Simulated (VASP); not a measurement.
A run of VASP 6.6.1 is set up as follows.

File INCAR:

```
ALGO = Fast ; EDIFF = 1E-4
EDIFFG = -0.08 ; ENCUT = 520
GGA = PE ; IBRION = 2
ISIF = 3 ; ISMEAR = 0
KPAR = 2 ; LASPH = T
LCHARG = F ; LREAL = F
LWAVE = F ; NELM = 60
NSW = 24 ; PREC = Normal
SIGMA = 0.15
```

File KPOINTS:

```
k-points
0
Gamma
  3 5 3
```

POSCAR

```
GePd
1.0
    5.8500000000      0.0000000000      0.0000000000
    0.0000000000      3.5200000000      0.0000000000
    0.0000000000      0.0000000000      6.3300000000
Ge Pd
4 4
Direct
    0.1900000000      0.2500000000      0.5700000000
    0.3100000000      0.7500000000      0.0700000000
    0.8100000000      0.7500000000      0.4300000000
    0.6900000000      0.2500000000      0.9300000000
    0.5030000000      0.2500000000      0.3060000000
    0.9970000000      0.7500000000      0.8060000000
    0.4970000000      0.7500000000      0.6940000000
    0.0030000000      0.2500000000      0.1940000000
```

Potentials or basis: VASP PAW PBE potentials, release 64 (Ge_d, Pd).

The run is started by

```sh
$ cat potpaw_PBE.64/Ge_d/POTCAR potpaw_PBE.64/Pd/POTCAR > POTCAR
$ mpirun -np 2 vasp_std > vasp.out
```

Task: What does it give for the relaxed cell?

Result: a = 5.930 Å, b = 3.524 Å, c = 6.386 Å, α = 90.00°, β = 90.00°, γ = 90.00°.

Task: Estimate the space group after relaxing (to 0.05 Å).

Result: Pnma (No. 62).

Task: Estimate the relaxed volume.

Result: 16.68 Å³/atom.

Stress tensor (GPa, compression positive):
```
-0.23  0.00  0.00
 0.00 -0.65  0.00
 0.00  0.00 -0.65
```

Time and hardware: the PBE cell relaxation behind this (8 atoms in its input) took 77 s of wall time on 2 MPI ranks of Intel Xeon Platinum 8488C (Sapphire Rapids). The host was shared with other jobs, which can slow a run.
